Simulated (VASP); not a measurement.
Level of theory: PBE GGA, VASP's PBE PAW potentials (set 64) (plane waves; VASP 6.6.1).

Input for VASP

INCAR:
```
ENCUT = 620
EDIFF = 1E-6
NELM = 100   # most electronic steps
PSTRESS = 100   # kbar
SIGMA = 0.1
IBRION = 2   # conjugate gradients
LMAXMIX = 4
GGA = PE   # PBE
PREC = Accurate
LASPH = .TRUE.   # aspherical one-centre terms
LCHARG = .FALSE.
ISMEAR = 1   # Methfessel-Paxton
SYSTEM = TiN
LWAVE = .FALSE.
ALGO = Normal
LREAL = .FALSE.   # projection in real space or not
EDIFFG = -0.02   # ionic stop
NSW = 40
ISIF = 3   # ions, shape and volume
```

**POSCAR**
```
TiN
1
    0.0000000000     2.1005683483     2.1005683483
    2.1005683483     0.0000000000     2.1005683483
    2.1005683483     2.1005683483     0.0000000000
Ti N
1 1
Direct
  0.0000000000   0.0000000000   0.0000000000
  0.5000000000   0.5000000000   0.5000000000
```

### KPOINTS
```
Automatic mesh
0
Gamma
15 15 15
0 0 0
```

POTCAR, in this order: Ti_sv N (PBE.64 set). Program: vasp_std.

Output

File OUTCAR:
```
 ion  position               nearest neighbor table
   1  0.000  0.000  0.000-   2 2.10   2 2.10   2 2.10   2 2.10   2 2.10   2 2.10
   2  0.500  0.500  0.500-   1 2.10   1 2.10   1 2.10   1 2.10   1 2.10   1 2.10
  LATTYP: Found a face centered cubic cell.
 ALAT       =     4.2011366966
 Subroutine PRICEL returns:
 Original cell was already a primitive cell.
 Subroutine GETGRP returns: Found 48 space group operations
The static configuration has the point symmetry O_h .
The dynamic configuration has the point symmetry O_h .
 Subroutine INISYM returns: Found 48 space group operations
 Subroutine IBZKPT returns following result:
 Found    120 irreducible k-points:

 Following reciprocal coordinates:
            Coordinates               Weight
  0.000000  0.000000  0.000000      1.000000
  0.066667  0.000000  0.000000      8.000000
  0.133333  0.000000  0.000000      8.000000
  0.200000  0.000000  0.000000      8.000000
  0.266667  0.000000  0.000000      8.000000
  0.333333  0.000000  0.000000      8.000000
  0.400000  0.000000  0.000000      8.000000
  0.466667  0.000000  0.000000      8.000000
  0.066667  0.066667  0.000000      6.000000
...
```

OSZICAR:
```
       N       E                     dE             d eps       ncg     rms          rms(c)
DAV:   1     0.158279874602E+03    0.15828E+03   -0.99441E+03  2880   0.192E+03
DAV:   2    -0.964039892643E+01   -0.16792E+03   -0.16133E+03  3008   0.455E+02
DAV:   3    -0.240515109605E+02   -0.14411E+02   -0.13971E+02  3596   0.128E+02
DAV:   4    -0.247322777370E+02   -0.68077E+00   -0.67690E+00  3908   0.270E+01
DAV:   5    -0.247535267843E+02   -0.21249E-01   -0.21247E-01  3744   0.414E+00    0.191E+01
DAV:   6    -0.198809121282E+02    0.48726E+01   -0.30831E+01  3520   0.731E+01    0.657E+00
DAV:   7    -0.196447092971E+02    0.23620E+00   -0.32339E+00  3380   0.240E+01    0.523E+00
DAV:   8    -0.196725764006E+02   -0.27867E-01   -0.77995E-01  3104   0.131E+01    0.284E+00
DAV:   9    -0.196253196379E+02    0.47257E-01   -0.12034E-01  3172   0.563E+00    0.124E+00
DAV:  10    -0.196201936483E+02    0.51260E-02   -0.69894E-02  3120   0.409E+00    0.505E-01
DAV:  11    -0.196189000575E+02    0.12936E-02   -0.57549E-03  3272   0.118E+00    0.149E-01
DAV:  12    -0.196187685935E+02    0.13146E-03   -0.80749E-04  3748   0.449E-01    0.324E-02
DAV:  13    -0.196187720874E+02   -0.34939E-05   -0.59386E-05  3512   0.102E-01    0.116E-02
DAV:  14    -0.196187721934E+02   -0.10597E-06   -0.59439E-06  3124   0.328E-02
   1 F= -.18461782E+02 E0= -.18461874E+02  d E =-.184618E+02
```

OUTCAR:
```
------------------------ aborting loop because EDIFF is reached ----------------------------------------
  FORCE on cell =-STRESS in cart. coord.  units (eV):
  Direction    XX          YY          ZZ          XY          YZ          ZX
  --------------------------------------------------------------------------------------
  Total        1.1490932      1.1490932      1.1490932      0.0000000     -0.0000000      0.0000000
  in kB       99.3174148     99.3174148     99.3174148      0.0000000     -0.0000000      0.0000000
  external PRESSURE =      -0.6825852 kB  Pullay stress =     100.0000000 kB
  volume of cell :       18.54
      direct lattice vectors                 reciprocal lattice vectors
     0.000000000  2.100568348  2.100568348    -0.238030817  0.238030817  0.238030817
     2.100568348  0.000000000  2.100568348     0.238030817 -0.238030817  0.238030817
     2.100568348  2.100568348  0.000000000     0.238030817  0.238030817 -0.238030817
 POSITION                                       TOTAL-FORCE (eV/Angst)
 -----------------------------------------------------------------------------------
      0.00000      0.00000      0.00000         0.000000      0.000000      0.000000
      2.10057      2.10057      2.10057        -0.000000     -0.000000     -0.000000
 -----------------------------------------------------------------------------------
    total drift:                                0.000000     -0.000000     -0.000000
  FREE ENERGIE OF THE ION-ELECTRON SYSTEM (eV)
  ---------------------------------------------------
  free  energy   TOTEN  =       -19.6187721934 eV

  energy  without entropy=      -19.6190487966  energy(sigma->0) =      -19.61886439
  enthalpy is  TOTEN    =       -18.4617815021 eV   P V=        1.1569906913

 reached required accuracy - stopping structural energy minimisation
```
(Selected blocks of OUTCAR.)

**OUTCAR**
```
 val. band max:       11.8086280231   @ k =  -0.4667   0.2667   0.0667

 cond. band min:      11.8702299839   @ k =   0.1333   0.0000   0.0000


 Fermi energy:        11.8098157545

 k-point     1 :       0.0000    0.0000    0.0000
  band No.  band energies     occupation
      1     -45.9896      2.00000
      2     -21.9472      2.00000
      3     -21.9472      2.00000
      4     -21.9472      2.00000
      5      -5.4358      2.00000
      6       9.7630      2.00000
      7       9.7630      2.00000
      8       9.7630      2.00000
      9      11.2013      2.00000
     10      11.2013      2.00000
     11      11.2013      2.00000
     12      12.4456     -0.00000

 k-point     2 :       0.0667    0.0000    0.0000
  band No.  band energies     occupation
      1     -45.9849      2.00000
      2     -21.9799      2.00000
      3     -21.9499      2.00000
      4     -21.9499      2.00000
      5      -5.3447      2.00000
      6       9.2494      2.00000
      7       9.3754      2.00000
      8       9.3754      2.00000
      9      11.3363      2.00000
     10      11.3363      2.00000
     11      11.4687      2.00002
     12      12.8497     -0.00000

 k-point     3 :       0.1333    0.0000    0.0000
  band No.  band energies     occupation
      1     -45.9716      2.00000
      2     -22.0713      2.00000
      3     -21.9574      2.00000
      4     -21.9574      2.00000
      5      -5.0818      2.00000
      6       8.2191      2.00000
      7       8.6387      2.00000
      8       8.6387      2.00000
      9      11.6150      2.01884
     10      11.6150      2.01884
     11      11.8702      0.15627
     12      13.7461     -0.00000

 k-point     4 :       0.2000    0.0000    0.0000
  band No.  band energies     occupation
      1     -45.9519      2.00000
      2     -22.2035      2.00000
      3     -21.9683      2.00000
      4     -21.9683      2.00000
      5      -4.6761      2.00000
      6       7.0537      2.00000
...
```

The compound is TiN in the rock salt structure. It was relaxed first under an external pressure of 10 GPa. The electron count is odd and the run is not spin-polarised, which forces a metal.
